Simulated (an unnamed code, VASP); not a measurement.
# CdBr2: VASP beside the unnamed code, part 2 of 2

Wanted: the spread between two codes on one cell, functional and k mesh. The cell is generated by rule, not measured, and may not be a known phase. Of the first pair: The structure shown is the start of the unnamed-code relaxation below; VASP solves that cell, so the two are compared at the walk's first step.

VASP 6.6.1 and the unnamed code.

So far: The starting structure; the unnamed code: relaxation, r2SCAN with D3(BJ); VASP: single point, r2SCAN with D3(BJ), start cell, pair 1.

### 3. VASP: single point, r2SCAN with D3(BJ), start cell, pair 1 (continued)

Level of this step: VASP Kohn-Sham DFT of a periodic cell, r2SCAN with D3(BJ), VASP PAW PBE potentials, recommended; plane waves and PAW (Br, Cd); invented cell (VASP).

Numbers of over 12 decimals in the logs are rounded to 6 here.

From OUTCAR (step 3):

```text
 ion  position               nearest neighbor table
   1  0.333  0.667  0.000-   3 2.71   3 2.71   3 2.71
   2  0.667  0.333  0.494-   3 2.71   3 2.71   3 2.71
   3  0.000  0.000  0.247-   2 2.71   1 2.71   2 2.71   1 2.71   2 2.71   1 2.71

----------------------------------------------------------------------------------------

  volume of cell :      80.0683

  direct lattice vectors                    reciprocal lattice vectors
     3.840000000  0.000000000  0.000000000     0.260416667  0.150351633  0.000000000
    -1.920000000  3.325537550  0.000000000     0.000000000  0.300703265  0.000000000
     0.000000000  0.000000000  6.270000000     0.000000000  0.000000000  0.159489633

 Following reciprocal coordinates:
            Coordinates               Weight
  0.000000  0.000000  0.000000      1.000000
  0.125000  0.000000  0.000000      6.000000
  0.250000  0.000000  0.000000      6.000000
  0.375000  0.000000  0.000000      6.000000
  0.500000  0.000000  0.000000      3.000000
  0.125000  0.125000  0.000000      6.000000
  0.250000  0.125000  0.000000     12.000000
  0.375000  0.125000  0.000000     12.000000
  0.250000  0.250000  0.000000      6.000000
  0.375000  0.250000  0.000000      6.000000
[...]
17       9.6554      0.00000
     18       9.9701      0.00000
     19      10.4969      0.00000
     20      11.2245      0.00000

 k-point    15 :       0.0000    0.2500    0.2500
  band No.  band energies     occupation
      1     -14.2676      2.00000
      2     -13.9241      2.00000
      3      -7.2023      2.00000
      4      -7.1485      2.00000
      5      -6.9579      2.00000
      6      -6.9174      2.00000
      7      -6.8552      2.00000
      8      -3.3961      2.00000
      9      -2.2587      2.00000
     10      -1.5166      2.00000
     11      -1.0865      2.00000
     12      -0.2108      2.00000
     13       0.0237      2.00000
     14       5.5450      0.00000
     15       6.8971      0.00000
     16       8.5286      0.00000
     17       9.4285      0.00000
     18       9.6489      0.00000
     19      10.6529      0.00000
     20      11.8868      0.00000

 k-point    16 :       0.3750    0.0000    0.2500
  band No.  band energies     occupation
      1     -14.0712      2.00000
      2     -13.8500      2.00000
      3      -7.1912      2.00000
      4      -7.1321      2.00000
      5      -6.9489      2.00000
      6      -6.7932      2.00000
      7      -6.7901      2.00000
      8      -3.8118      2.00000
      9      -2.7065      2.00000
     10      -1.6136      2.00000
     11      -1.3761      2.00000
     12      -0.5827      2.00000
     13      -0.1429      2.00000
     14       4.6357      0.00000
     15       7.1029      0.00000
     16       9.1111      0.00000
     17       9.5358      0.00000
     18       9.8117      0.00000
     19      10.5138      0.00000
     20      12.0770      0.00000

 k-point    17 :       0.0000    0.3750    0.2500
  band No.  band energies     occupation
      1     -14.0216      2.00000
      2     -13.9047      2.00000
      3      -7.1896      2.00000
      4      -7.1183      2.00000
      5      -6.9240      2.00000
      6      -6.7904      2.00000
      7      -6.7896      2.00000
      8      -3.5953      2.00000
      9      -3.0868      2.00000
     10      -1.8642      2.00000
     11      -1.4262      2.00000
     12      -0.1610      2.00000
     13      -0.0755      2.00000
     14       5.0343      0.00000
     15       6.7226      0.00000
     16       8.6714      0.00000
     17       8.9335      0.00000
     18       9.6702      0.00000
     19      11.4370      0.00000
     20      12.4090      0.00000

 [... further k-points ...]

------------------------ aborting loop because EDIFF is reached ----------------------------------------

 Edisp (eV)   -0.42208

 E8    (eV) :    -0.1340

  FORCE on cell =-STRESS in cart. coord.  units (eV):
  Direction    XX          YY          ZZ          XY          YZ          ZX
  --------------------------------------------------------------------------------------
  augment    27.44214    27.44216    27.49287     0.00002     0.00000    -0.00000
  -------------------------------------------------------------------------------------
  Total       2.79332     2.79332     2.10743    -0.00000     0.00000     0.00000
  in kB      55.89478    55.89478    42.16991    -0.00000     0.00000     0.00000
  external pressure =       51.32 kB  Pullay stress =        0.00 kB

 VOLUME and BASIS-vectors are now :
 -----------------------------------------------------------------------------
  energy-cutoff  :      520.00
  volume of cell :       80.07
      direct lattice vectors                 reciprocal lattice vectors
     3.840000000  0.000000000  0.000000000     0.260416667  0.150351633  0.000000000
    -1.920000000  3.325537550  0.000000000     0.000000000  0.300703265  0.000000000
     0.000000000  0.000000000  6.270000000     0.000000000  0.000000000  0.159489633

 POSITION                                       TOTAL-FORCE (eV/Angst)
 -----------------------------------------------------------------------------------
     -0.00000      2.21703      0.00000        -0.000000      0.000000     -0.634867
      1.92000      1.10851      3.10000        -0.000000      0.000000      0.634867
      0.00000      0.00000      1.55000         0.000000     -0.000000     -0.000000
 -----------------------------------------------------------------------------------
    total drift:                               -0.000001      0.000000      0.000329

  FREE ENERGIE OF THE ION-ELECTRON SYSTEM (eV)
  ---------------------------------------------------
  free  energy   TOTEN  =       -50.0463319823 eV

  energy  without entropy=      -50.0463319823  energy(sigma->0) =      -50.04633198

[... 7 further parts left out ...]
```

The run ends at a pressure of 5.13 GPa, with forces up to 0.63 eV/Å.

### 4. Differences

Known differences besides the potentials themselves: VASP keeps PBE cores, the unnamed code makes them for the functional; fixed occupations in the unnamed code, narrow Gaussian smearing in VASP; the data sets hold 34 valence electrons in the unnamed code (on its default PAW (the set named soft_2) files) and 26 in VASP; the cutoff is 500 eV in the unnamed code and 520 eV in VASP. Total energies have different zeros and are not compared.

Forces (eV/Å; atoms numbered as in POSCAR):

```csv
atom,"unnamed code x, y, z","VASP x, y, z"
Br1,"0.000, 0.000, -0.584","0.000, 0.000, -0.635"
Br2,"0.000, 0.000, 0.584","0.000, 0.000, 0.635"
Cd3,"0.000, 0.000, 0.000","0.000, 0.000, 0.000"
```

The forces differ by 24 meV/Å r.m.s., which is 8.0 % of the r.m.s. force of 0.299 eV/Å (both taken over all components).

### 5. The unnamed code: relaxation, r2SCAN with D3(BJ)

This run makes the geometry at which the two programs are then compared. The cell compared in this pair holds 82.94 Å³, against 80.07 Å³ for the pair before.

The structure compared here is the end of the unnamed-code relaxation.

This is the run of step 2 again, met here at its other cell.

### 6. VASP: single point, r2SCAN with D3(BJ), cell relaxed in part, pair 2

The same cell, functional and mesh now go to VASP, with its own data sets.

The input, INCAR:

```
SYSTEM = CdBr2
PREC     = Accurate       ! precision mode
ENCUT    = 520            ! plane-wave cutoff, eV
EDIFF    = 1E-7           ! SCF threshold, eV
ISMEAR   = 0              ! smearing method
SIGMA    = 0.01           ! smearing width, eV
LREAL    = .False.        ! projectors in reciprocal space
LASPH    = .True.         ! aspherical terms in the spheres
NELM     = 60             ! most SCF steps
ALGO     = Normal         ! electronic algorithm
ISIF     = 2              ! what is computed and relaxed
LWAVE    = .False.        ! write WAVECAR
LCHARG   = .False.        ! write CHGCAR
METAGGA  = R2SCAN         ! meta-GGA
LMIXTAU  = .True.       
IVDW     = 12             ! dispersion correction
VDW_S6   = 1.0          
VDW_S8   = 0.78981345   
VDW_A1   = 0.49484001   
VDW_A2   = 5.73083694   
NBANDS   = 20             ! bands
```

The input, POSCAR:

```
CdBr2
1.0
    3.8400000000      0.0000000000      0.0000000000
   -1.9200000000      3.3255375505      0.0000000000
    0.0000000000      0.0000000000      6.4951109715
Br Cd
2 1
Direct
    0.3333333333      0.6666666667     -0.0048957034
    0.6666666667      0.3333333333      0.4993135662
    0.0000000000      0.0000000000      0.2472089314
```

The input, KPOINTS:

```
Automatic mesh
0
Gamma
  8 8 4
  0 0 0
```

Potentials, in the order of the species: Br and Cd (PBE family, release 64).

The run is started by

```console
$ mpirun -np 1 vasp_std > vasp.out
```

The program printed:

```text
[banner, memory and clock lines left out]
POSCAR found type information on POSCAR BrCd
[...]
[... a notice as in an earlier step ...]

 LDA part: xc-table for (None), standard interpolation
 POSCAR, INCAR and KPOINTS ok, starting setup
[...]
entering main loop
N       E                     dE             d eps       ncg     rms          rms(c)
DAV:   1     0.129307391475E+03    0.12931E+03   -0.12341E+04  1400   0.117E+03
DAV:   2    -0.452235781785E+02   -0.17453E+03   -0.16847E+03  1672   0.274E+02
DAV:   3    -0.562353362576E+02   -0.11012E+02   -0.10969E+02  1664   0.699E+01
DAV:   4    -0.563184684195E+02   -0.83132E-01   -0.83113E-01  1540   0.633E+00
[...]
DAV:  25    -0.496996860994E+02   -0.35027E-06   -0.19145E-08   756   0.125E-03    0.423E-04
DAV:  26    -0.496996859096E+02    0.18981E-06   -0.37266E-09   716   0.525E-04    0.190E-04
DAV:  27    -0.496996859725E+02   -0.62960E-07   -0.14012E-09   724   0.245E-04
   1 F= -.50107050E+02 E0= -.50107050E+02  d E =-.699937E-71
```

From OUTCAR (step 6):

```text
 Edisp (eV)   -0.40736

 POSITION                                       TOTAL-FORCE (eV/Angst)
 -----------------------------------------------------------------------------------
     -0.00000      2.21703      6.46331        -0.000000      0.000000     -0.041859
      1.92000      1.10851      3.24310        -0.000000      0.000000      0.041859
      0.00000      0.00000      1.60565         0.000000      0.000000      0.000000
 -----------------------------------------------------------------------------------
    total drift:                               -0.000001      0.000000     -0.000328

  FREE ENERGIE OF THE ION-ELECTRON SYSTEM (eV)
  ---------------------------------------------------
  free  energy   TOTEN  =       -50.1070502706 eV

  energy  without entropy=      -50.1070502706  energy(sigma->0) =      -50.10705027
```

The run ends at a pressure of 2.06 GPa, with forces up to 0.042 eV/Å.

### 7. Side by side

What differs besides the data sets and the points named for the pairs above, as far as they apply: the data sets hold 34 valence electrons in the unnamed code (on its default PAW (the set named soft_2) files) and 26 in VASP; the unnamed code's pressure holds a Pulay correction, VASP's none. Total energies have different zeros and are not compared.

Both answers:

```csv
quantity,unnamed code,VASP,difference
pressure (GPa),1.80,2.06,-0.26
gap on the k mesh (eV),3.513,3.499,+0.014
```

The largest component of a force difference here is 42 meV/Å. A gap on the mesh is an upper bound, since the band edges may lie between its points.

### 8. Outcome

```yaml
r_m_s_force_difference_single_point_r2scan_with_d3_bj_start_cell_pair_1: 8.0 % of the r.m.s. force
r_m_s_force_difference_single_point_r2scan_with_d3_bj_cell_relaxed_in_part_pair_2: 20 meV/Å
```

**Reading.** The r.m.s. force difference is 8.0 % of the r.m.s. force (single point, r2SCAN with D3(BJ), start cell, pair 1), beyond the 3 % picked in this series as the mark of a large difference. The data sets hold unlike numbers of valence electrons (34 in the unnamed code and 26 in VASP), so part of the differences may come from the potentials. What causes the difference of the single point, r2SCAN with D3(BJ), start cell, pair 1 pair stays open here. What causes the difference of the single point, r2SCAN with D3(BJ), cell relaxed in part, pair 2 pair stays open here. Such differences can come from data sets, numerical settings and the points named under the comparisons, not from the functional's error against experiment.

[Lines on the potential files, build, host, timing and source positions are cut from VASP's logs without a mark.]

[Logs are printed without paths, hosts, clocks, repeated set-up lines and the standing remarks that a program may print on its own settings, such as how far it seeks lower states.]

[Hosts, paths, dates, database ids (printed as entryN), source tags and the programs' standing remarks are cut or masked in the printed files.]

[VASP runs that did not converge can be left out without a line of their own.]
